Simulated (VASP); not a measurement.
A run of VASP 6.6.1 is set up as follows.

File INCAR:

```
SYSTEM = SrHfO3
  PREC = Accurate
  ENCUT = 520
  EDIFF = 1E-7
  ISMEAR = 0
  SIGMA = 0.03
  LREAL = .FALSE.
  LASPH = .TRUE.
  NELM = 80
  ALGO = Fast
  ISIF = 2
  LWAVE = .FALSE.
  LCHARG = .TRUE.
  LDIPOL = .TRUE.
  IDIPOL = 3
  DIPOL = 0.5 0.5 0.510
  GGA = PS
  LVHAR = .TRUE.
  LVACPOTAV = .TRUE.
  KPAR = 4
```

KPOINTS

```
regular mesh
0
G
  6 6 1
  0 0 0
```

POSCAR

```
SrHfO3                                  
1.0
    4.1100000000      0.0000000000      0.0000000000
    0.0000000000      4.1100000000      0.0000000000
    0.0000000000      0.0000000000     20.1650000000
  Sr              O               Hf            
     2     6     2
Direct
     0.0000000000000000    0.0000000000000000    0.3622530531328253
     0.0000000000000000    0.0000000000000000    0.5601673395481181
     0.5000000000000000    0.5000000000000000    0.3464398376538967
     0.0000000000000000    0.5000000000000000    0.4483779909491211
     0.5000000000000000    0.0000000000000000    0.4483779909491211
     0.5000000000000000    0.5000000000000000    0.5505130673524211
     0.0000000000000000    0.5000000000000000    0.6473798893349996
     0.5000000000000000    0.0000000000000000    0.6473798893349996
     0.5000000000000000    0.5000000000000000    0.4451089935846940
     0.5000000000000000    0.5000000000000000    0.6459111981598018
```

Potentials or basis: VASP PAW PBE potentials, release 64 (Sr_sv, O, Hf_pv).

The run is started by

```bash
$ cat potpaw_PBE.64/Sr_sv/POTCAR potpaw_PBE.64/O/POTCAR potpaw_PBE.64/Hf_pv/POTCAR > POTCAR
$ mpirun -np 4 vasp_std > vasp.out
```

**Question.** Predict the ionisation potential of the upper face.

**Answer.** 4.80 eV.

**Question.** What does it give for the largest force?

**Answer.** 0.009 eV/Å.

**Question.** Estimate the band gap on the k mesh.

**Answer.** 3.20 eV, indirect (least direct gap 3.70 eV).

Forces in eV/Å, atoms in the order of the input:
```
Sr   0.000  0.000  0.002
Sr   0.000  0.000  0.005
O    0.000  0.000  0.009
O    0.000  0.000 -0.005
O    0.000  0.000 -0.005
O    0.000  0.000 -0.002
O    0.000  0.000 -0.004
O    0.000  0.000 -0.004
Hf   0.000  0.000  0.004
Hf   0.000  0.000 -0.001
```

Caveat: the PAW data sets were made with another functional, which shifts forces and pressure a little; spin-orbit coupling is left out, which moves the levels of the heavy elements.

Run time: the VASP run behind this took 2.1 min of wall time on 4 MPI ranks of Intel Xeon Platinum 8488C (Sapphire Rapids). The host was shared with other jobs, which can slow a run.
